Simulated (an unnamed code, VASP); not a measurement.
**CF in two plane-wave programs**

Aim: how closely do two programs agree when they are given the same cell, functional and k mesh? The cell is taken from a series of runs on this material, whose earlier steps may have relaxed, scaled, displaced or heated it; both programs get it as it stands.

Method: plane waves, with VASP 6.6.1 beside it; PBE, in the unnamed code.

## (1) Starting point

The cell holds 4 atoms: 2 C and 2 F. Its edges and angles: a = 2.606 Å, b = 2.606 Å, c = 30.351 Å, α = 90.0°, β = 90.0°, γ = 120.0°. Vacuum lies along c.

Structure file:

```xyz
4
Lattice="2.6061 0.0000 0.0000 -1.3031 2.2570 0.0000 0.0000 0.0000 30.3505" Properties=species:S:1:pos:R:3
C     1.3031    2.2570    7.8914
C     0.0000    1.5047    8.3839
F     1.3031    2.2570    6.5195
F     0.0000    1.5047    9.7558
```

## (2) VASP: zone-centre phonons, PBE

Second derivatives magnify differences that forces hide, and they need a tight electronic threshold.

Lines of VASP's logs that name or quote its potential files are left out.

INCAR

```
SYSTEM = CF
PREC = Accurate
ENCUT = 600
EDIFF = 1E-08
NELM = 120
ISMEAR = 0
SIGMA = 0.01
LREAL = .FALSE.
ALGO = Normal
GGA = PE
NBANDS = 17
LORBIT = 11
LWAVE = .FALSE.
LCHARG = .FALSE.
ISIF = 2
IBRION = 8
LEPSILON = .TRUE.
LASPH = .TRUE.
GGA_COMPAT = .FALSE.
EFERMI = MIDGAP
NELMDL = -8
KPAR = 2
```

POSCAR

```
CF
1.0
    2.6061419076      0.0000029803      0.0000000000
   -1.3030735348      2.2569836076      0.0000000000
    0.0000000000      0.0000000000     30.3505438204
C F
2 2
Direct
    0.9999999999      1.0000000000      0.2600076500
    0.3333333333      0.6666666666      0.2762361187
    0.9999999999      1.0000000000      0.2148061178
    0.3333333333      0.6666666666      0.3214376509
```

KPOINTS

```
Automatic mesh
0
Gamma
12 12 1
0 0 0
```

Potentials, in the order of the species: C and F (PBE family, release 64).

Started as:

```console
$ mpirun -np 2 vasp_std
```

Numbers of over 12 decimals in the logs are rounded to 6 here.

What it wrote:

```text
[banner, memory and clock lines left out]
running    2 mpi-ranks, on    1 nodes
 distrk:  each k-point on    1 cores,    2 groups
 distr:  one band on    1 cores,    1 groups

 POSCAR found type information on POSCAR C F
 POSCAR found :  2 types and       4 ions
 LDA part: xc-table for (Slater+PW92), standard interpolation
 POSCAR, INCAR and KPOINTS ok, starting setup
 FFT: planning ... GRIDC
 FFT: planning ... GRID_SOFT
 FFT: planning ... GRID
 WAVECAR not read
 entering main loop
       N       E                     dE             d eps       ncg     rms          rms(c)
DAV:   1     0.228049246235E+03    0.22805E+03   -0.10058E+04   702   0.112E+03
DAV:   2    -0.396945088118E+01   -0.23202E+03   -0.21444E+03   989   0.251E+02
DAV:   3    -0.258845422641E+02   -0.21915E+02   -0.21809E+02   912   0.101E+02
DAV:   4    -0.261237424402E+02   -0.23920E+00   -0.23879E+00   863   0.121E+01
DAV:   5    -0.261274778591E+02   -0.37354E-02   -0.37294E-02   927   0.137E+00
DAV:   6    -0.261275851997E+02   -0.10734E-03   -0.10726E-03   856   0.211E-01
DAV:   7    -0.261275885830E+02   -0.33834E-05   -0.33807E-05   915   0.327E-02
DAV:   8    -0.261275887328E+02   -0.14977E-06   -0.14976E-06   899   0.616E-03    0.790E+00
DAV:   9    -0.253645800116E+02    0.76301E+00   -0.16461E+00   887   0.125E+01    0.422E+00
DAV:  10    -0.252366046186E+02    0.12798E+00   -0.25376E-01   861   0.460E+00    0.165E+00
DAV:  11    -0.252335894330E+02    0.30152E-02   -0.65222E-02   897   0.236E+00    0.349E-01
DAV:  12    -0.252329663743E+02    0.62306E-03   -0.72749E-03   928   0.940E-01    0.142E-01
DAV:  13    -0.252328931241E+02    0.73250E-04   -0.17506E-03   909   0.356E-01    0.243E-02
DAV:  14    -0.252329397651E+02   -0.46641E-04   -0.75114E-05   833   0.838E-02    0.116E-02
[...]
DAV:  20    -0.252330665319E+02   -0.27725E-05   -0.47123E-08   927   0.136E-03    0.287E-04
DAV:  21    -0.252330680924E+02   -0.15605E-05   -0.30004E-08   828   0.113E-03    0.134E-04
DAV:  22    -0.252330685538E+02   -0.46147E-06   -0.40781E-09   804   0.516E-04    0.504E-05
DAV:  23    -0.252330687192E+02   -0.16534E-06   -0.10194E-09   691   0.222E-04    0.548E-05
DAV:  24    -0.252330687744E+02   -0.55232E-07   -0.50474E-10   619   0.181E-04    0.316E-05
DAV:  25    -0.252330687937E+02   -0.19305E-07    0.12053E-12   649   0.683E-05    0.296E-05
DAV:  26    -0.252330688105E+02   -0.16798E-07    0.11827E-11   635   0.910E-05    0.705E-06
DAV:  27    -0.252330688131E+02   -0.25998E-08    0.46835E-11   677   0.387E-05
   1 F= -.25233069E+02 E0= -.25233069E+02  d E =0.000000E+00
 Linear response reoptimize wavefunctions to high precision
DAV:   1    -0.252330688141E+02   -0.98339E-09    0.71655E-11   661   0.232E-05
DAV:   2    -0.252330688142E+02   -0.13642E-09    0.80199E-11   736   0.664E-06
DAV:   3    -0.252330688142E+02    0.52751E-10    0.82848E-11   640   0.178E-06
 Linear response G [H, r] |phi>, progress :
  Direction:   1
       N       E                     dE             d eps       ncg     rms
RMM:   1    -0.859051306128E+02   -0.85905E+02    0.23509E+01  1569   0.908E+01
RMM:   2    -0.745518972166E+02    0.11353E+02   -0.60171E+00  1127   0.171E+01
RMM:   3    -0.746033651216E+02   -0.51468E-01   -0.19843E-01  1225   0.248E+00
RMM:   4    -0.746079727080E+02   -0.46076E-02   -0.70601E-03  1240   0.439E-01
RMM:   5    -0.746081767825E+02   -0.20407E-03   -0.58988E-04  1256   0.967E-02
RMM:   6    -0.746081990506E+02   -0.22268E-04   -0.29214E-05  1265   0.226E-02
RMM:   7    -0.746082002985E+02   -0.12479E-05   -0.29138E-06  1256   0.671E-03
RMM:   8    -0.746082004232E+02   -0.12462E-06    0.11888E-06  1188   0.300E-03
RMM:   9    -0.746082004378E+02   -0.14638E-07    0.71875E-06  1131   0.228E-03
RMM:  10    -0.746082004420E+02   -0.42419E-08   -0.18195E-05  1091   0.214E-03
RMM:  11    -0.746082004579E+02   -0.15890E-07   -0.63994E-05  1069   0.213E-03
RMM:  12    -0.746082004368E+02    0.21083E-07   -0.36080E-05  1034   0.211E-03
 Linear response G [H, r] |phi>, progress :
  Direction:   2
       N       E                     dE             d eps       ncg     rms
RMM:   1    -0.917986389847E+02   -0.91799E+02   -0.22117E+01  1531   0.906E+01
RMM:   2    -0.828027230745E+02    0.89959E+01   -0.56688E+00  1128   0.168E+01
RMM:   3    -0.828578932809E+02   -0.55170E-01   -0.18286E-01  1214   0.243E+00
RMM:   4    -0.828619861694E+02   -0.40929E-02   -0.69094E-03  1246   0.427E-01
RMM:   5    -0.828621857612E+02   -0.19959E-03   -0.54820E-04  1263   0.947E-02
[...]
RMM:   6    -0.213477501844E+00   -0.16614E-03   -0.16609E-06  2812   0.107E-02    0.207E-03
RMM:   7    -0.213516887061E+00   -0.39385E-04   -0.19314E-07  2706   0.354E-03    0.249E-04
RMM:   8    -0.213528420233E+00   -0.11533E-04    0.16728E-08  2843   0.669E-04    0.897E-05
RMM:   9    -0.213528904609E+00   -0.48438E-06    0.12706E-07  2450   0.216E-04    0.325E-05
RMM:  10    -0.213529688136E+00   -0.78353E-06    0.63748E-08  2153   0.149E-04    0.389E-06
 change of polarisation eV/A/(eV/A) component  2 :    -0.059     0.394    -0.000
 dielectric tensor                  component  2 :    -0.059     1.399    -0.000
 Linear response to external field, progress :
  Direction:   3
       N       E                     dE             d eps       ncg     rms          rms(c)
[...]
RMM:   7    -0.110358845742E+00   -0.11302E-05   -0.23325E-07  4836   0.720E-04    0.202E-04
RMM:   8    -0.110358710682E+00    0.13506E-06   -0.16214E-06  4737   0.350E-04    0.233E-05
RMM:   9    -0.110358688563E+00    0.22118E-07   -0.46483E-07  4828   0.926E-05    0.129E-05
RMM:  10    -0.110358660150E+00    0.28413E-07    0.63990E-09  4845   0.651E-05    0.167E-06
RMM:  11    -0.110358659960E+00    0.19017E-09   -0.12109E-07  4741   0.546E-05    0.918E-07
RMM:  12    -0.110358661364E+00   -0.14047E-08   -0.58434E-08  4539   0.534E-05    0.245E-07
 first order change of Fermi-energy  -0.30731E+01
 force on displaced ion       1 direction 1 : -32.070   0.002  -0.003
 Born effective charge ion    1 direction 1 :   0.290   0.000  -0.000
 Linear response progress:
  Degree of freedom:   2/  4
       N       E                     dE             d eps       ncg     rms          rms(c)
RMM:   1    -0.160905128526E+00   -0.16091E+00    0.35104E-02  1766   0.279E+00
RMM:   2    -0.136655054118E+00    0.24250E-01   -0.59672E-03  1137   0.674E-01    0.219E-01
RMM:   3    -0.135602003005E+00    0.10531E-02   -0.94777E-04  1186   0.198E-01    0.136E-01
RMM:   4    -0.135233628959E+00    0.36837E-03   -0.42710E-04  1200   0.159E-01    0.537E-02
RMM:   5    -0.135257232727E+00   -0.23604E-04   -0.13446E-04  1195   0.834E-02    0.163E-02
RMM:   6    -0.135246761887E+00    0.10471E-04   -0.15823E-05  1177   0.263E-02    0.440E-03
RMM:   7    -0.135255379527E+00   -0.86176E-05   -0.14477E-06  1189   0.622E-03    0.200E-03
RMM:   8    -0.135262173777E+00   -0.67942E-05   -0.10255E-06  1198   0.488E-03    0.828E-04
RMM:   9    -0.135260872665E+00    0.13011E-05   -0.82606E-07  1249   0.402E-03    0.546E-04
RMM:  10    -0.135256516684E+00    0.43560E-05   -0.73682E-07  1265   0.339E-03    0.219E-04
RMM:  11    -0.135255316831E+00    0.11999E-05   -0.59912E-08  1258   0.998E-04    0.133E-04
RMM:  12    -0.135254601703E+00    0.71513E-06    0.15281E-08  1274   0.837E-04    0.763E-05
RMM:  13    -0.135253870733E+00    0.73097E-06    0.28407E-07  1270   0.517E-04    0.371E-05
RMM:  14    -0.135253768355E+00    0.10238E-06    0.18023E-07  1270   0.219E-04    0.235E-05
RMM:  15    -0.135253793846E+00   -0.25491E-07    0.10422E-08  1272   0.262E-04    0.122E-05
RMM:  16    -0.135253742736E+00    0.51110E-07   -0.11788E-07  1265   0.146E-04    0.826E-06
RMM:  17    -0.135253683601E+00    0.59135E-07    0.31642E-08  1270   0.135E-04    0.327E-06
RMM:  18    -0.135253665362E+00    0.18239E-07    0.17126E-07  1269   0.848E-05    0.197E-06
RMM:  19    -0.135253665254E+00    0.10730E-09    0.29652E-08  1212   0.553E-05    0.968E-07
 first order change of Fermi-energy  -0.94029E+01
 force on displaced ion       1 direction 3 :   0.000  -0.000 -55.725
 Born effective charge ion    1 direction 3 :   0.000   0.000   0.359
 Linear response progress:
  Degree of freedom:   3/  4
       N       E                     dE             d eps       ncg     rms          rms(c)
RMM:   1    -0.524313128682E+00   -0.52431E+00    0.42862E-01  4909   0.522E+00
RMM:   2    -0.514954145934E+00    0.93590E-02   -0.11386E-02  4033   0.758E-01    0.188E-01
RMM:   3    -0.516243541084E+00   -0.12894E-02   -0.25484E-04  3815   0.114E-01    0.112E-01
RMM:   4    -0.518172731876E+00   -0.19292E-02   -0.84552E-05  3865   0.782E-02    0.783E-03
RMM:   5    -0.518128375923E+00    0.44356E-04   -0.50876E-06  4474   0.134E-02    0.283E-03
RMM:   6    -0.518068358833E+00    0.60017E-04   -0.39231E-07  4084   0.501E-03    0.375E-04
RMM:   7    -0.518074449822E+00   -0.60910E-05   -0.34210E-08  4621   0.125E-03    0.149E-04
RMM:   8    -0.518076129958E+00   -0.16801E-05   -0.13399E-08  4804   0.407E-04    0.163E-05
RMM:   9    -0.518076315030E+00   -0.18507E-06   -0.40964E-09  4859   0.141E-04    0.582E-06
RMM:  10    -0.518076324717E+00   -0.96869E-08    0.95820E-09  4834   0.115E-04    0.119E-06
 first order change of Fermi-energy   0.21291E+00
 force on displaced ion       3 direction 1 :  -3.837  -0.000  -0.001
 Born effective charge ion    3 direction 1 :  -0.291  -0.000   0.000
 Linear response progress:
  Degree of freedom:   4/  4
       N       E                     dE             d eps       ncg     rms          rms(c)
RMM:   1    -0.624709369773E+00   -0.62471E+00    0.81884E-01  1278   0.564E+00
RMM:   2    -0.598154327649E+00    0.26555E-01   -0.14582E-02  1082   0.977E-01    0.416E-01
RMM:   3    -0.597796927260E+00    0.35740E-03   -0.28840E-03  1139   0.415E-01    0.213E-01
RMM:   4    -0.598018720323E+00   -0.22179E-03   -0.70592E-04  1104   0.202E-01    0.596E-02
RMM:   5    -0.598003114482E+00    0.15606E-04   -0.13068E-04  1187   0.828E-02    0.180E-02
RMM:   6    -0.597614700913E+00    0.38841E-03   -0.16572E-05  1185   0.262E-02    0.348E-03
RMM:   7    -0.597585256470E+00    0.29444E-04   -0.59973E-07  1193   0.494E-03    0.222E-03
RMM:   8    -0.597514539875E+00    0.70717E-04   -0.12439E-06  1161   0.608E-03    0.716E-04
RMM:   9    -0.597505060244E+00    0.94796E-05   -0.16594E-07  1208   0.196E-03    0.511E-04
RMM:  10    -0.597468477002E+00    0.36583E-04   -0.85852E-07  1212   0.386E-03    0.214E-04
RMM:  11    -0.597463735750E+00    0.47413E-05    0.30073E-09  1257   0.101E-03    0.126E-04
RMM:  12    -0.597456111791E+00    0.76240E-05    0.90968E-08  1270   0.795E-04    0.712E-05
RMM:  13    -0.597452672259E+00    0.34395E-05    0.68100E-08  1279   0.594E-04    0.428E-05
RMM:  14    -0.597451109965E+00    0.15623E-05    0.11091E-07  1276   0.351E-04    0.201E-05
RMM:  15    -0.597449973132E+00    0.11368E-05    0.17062E-07  1273   0.255E-04    0.131E-05
RMM:  16    -0.597449170873E+00    0.80226E-06    0.45109E-07  1274   0.261E-04    0.678E-06
RMM:  17    -0.597448886305E+00    0.28457E-06    0.18843E-07  1267   0.171E-04    0.462E-06
RMM:  18    -0.597448766579E+00    0.11973E-06    0.21999E-07  1277   0.152E-04    0.177E-06
RMM:  19    -0.597448717504E+00    0.49075E-07    0.13603E-07  1228   0.130E-04    0.112E-06
RMM:  20    -0.597448695951E+00    0.21553E-07    0.81965E-08  1223   0.127E-04    0.528E-07
RMM:  21    -0.597448685419E+00    0.10532E-07    0.12126E-07  1237   0.124E-04    0.458E-07
RMM:  22    -0.597448683670E+00    0.17488E-08    0.76984E-08  1246   0.123E-04    0.316E-07
 first order change of Fermi-energy   0.48158E+01
 force on displaced ion       3 direction 3 :   0.000  -0.000 -40.183
 Born effective charge ion    3 direction 3 :   0.000  -0.000  -0.360
 Born effective charges drift removed
 Linear response finished
```

[end of part 1 of 3]

[Lines on the potential files, build, host, timing and source positions are cut from VASP's logs without a mark.]

[Logs are printed without paths, hosts, clocks, repeated set-up lines and the standing remarks that a program may print on its own settings, such as how far it seeks lower states.]

[Hosts, paths, dates, database ids (printed as entryN), source tags and the programs' standing remarks are cut or masked in the printed files.]

[VASP runs that did not converge can be left out without a line of their own.]
